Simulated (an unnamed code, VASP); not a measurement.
# Two plane-wave programs on ZrSeS

INCAR

```
SYSTEM = ZrSeS
PREC     = Accurate       ! precision mode
ENCUT    = 520            ! plane-wave cutoff, eV
EDIFF    = 1E-7           ! SCF threshold, eV
ISMEAR   = 0              ! smearing method
SIGMA    = 0.05           ! smearing width, eV
LREAL    = .FALSE.        ! projectors in reciprocal space
LASPH    = .TRUE.         ! aspherical terms in the spheres
NELM     = 100            ! most SCF steps
ALGO     = Normal         ! electronic algorithm
ISIF     = 2              ! what is computed and relaxed
LWAVE    = .FALSE.        ! write WAVECAR
LCHARG   = .FALSE.        ! write CHGCAR
LDIPOL   = .TRUE.       
IDIPOL   = 3            
DIPOL    = 0.5 0.5 0.523
GGA      = PE             ! functional
IVDW     = 12             ! dispersion correction
NBANDS   = 19             ! bands
```

The input KPOINTS:

```
Automatic mesh
0
G
  9 9 1
  0 0 0
```

POSCAR

```
ZrSeS
1.0
    3.7015346297      0.0000000000      0.0000000000
   -1.8507673148      3.2056230224      0.0000000000
    0.0000000000      0.0000000000     23.5961113488
Zr S Se
1 1 1
Direct
    0.0000000000      0.0000000000      0.5191020249
    0.3333333333      0.6666666667      0.4597391288
    0.6666666667      0.3333333333      0.5889153150
```

Input for the unnamed code:

```yaml
crystal:
  lattice:
    - [3.7015345716, 0.0, 0.0]
    - [-1.8507672858, 3.205622972, 0.0]
    - [0.0, 0.0, 23.5961118018]
  atoms:
    - { symbol: Zr, position: [0.0, 0.0, 0.5191020292] }
    - { symbol: S, position: [0.3333333333, 0.6666666667, 0.4597391296] }
    - { symbol: Se, position: [0.6666666667, 0.3333333333, 0.5889153229] }
basis:
  ecutwfc: 420
kpoints:
  mp_grid: { grid: [9, 9, 1] }
hamiltonian:
  xc: pbe
  dispersion: d3bj
scf:
  occupations: { method: gaussian, width: 0.05 }
output:
  forces: true
  eigenvalues: true
efield:
  axis: 3
  dipole_correction: true
  ramp_width: 0.04
```

Alike in both runs: task single point; functional PBE; dispersion D3(BJ); k mesh 9 × 9 × 1; occupations gaussian, width 0.05 eV; no spin polarisation.

|  | VASP | unnamed code |
| --- | --- | --- |
| version | VASP 6.6.1 | unnamed code |
| potentials or method | VASP PAW PBE potentials, release 64 (Zr_sv, S, Se) | scalar-relativistic, plane waves, PAW |
| plane-wave cutoff (eV) | 520 | 420 |
| valence electrons in the cell | 24 | 34 |

The unnamed code gave:

```
gap on the k mesh at the Fermi level (eV) : 0.65
least direct gap on the mesh (eV)         : 1.24
rms of the force components (eV/Å)        : 0.001
```

Task: Estimate VASP's values.

Result: gap on the k mesh at the Fermi level (eV): 0.64; least direct gap on the mesh (eV): 1.24; rms of the force components (eV/Å): 0.007.

Atom by atom the forces differ by 0.007 eV/Å (rms over components). The functional is the same, so the differences come from potentials, cutoffs and numerics. The two sets of potentials don't hold the same shells in valence.
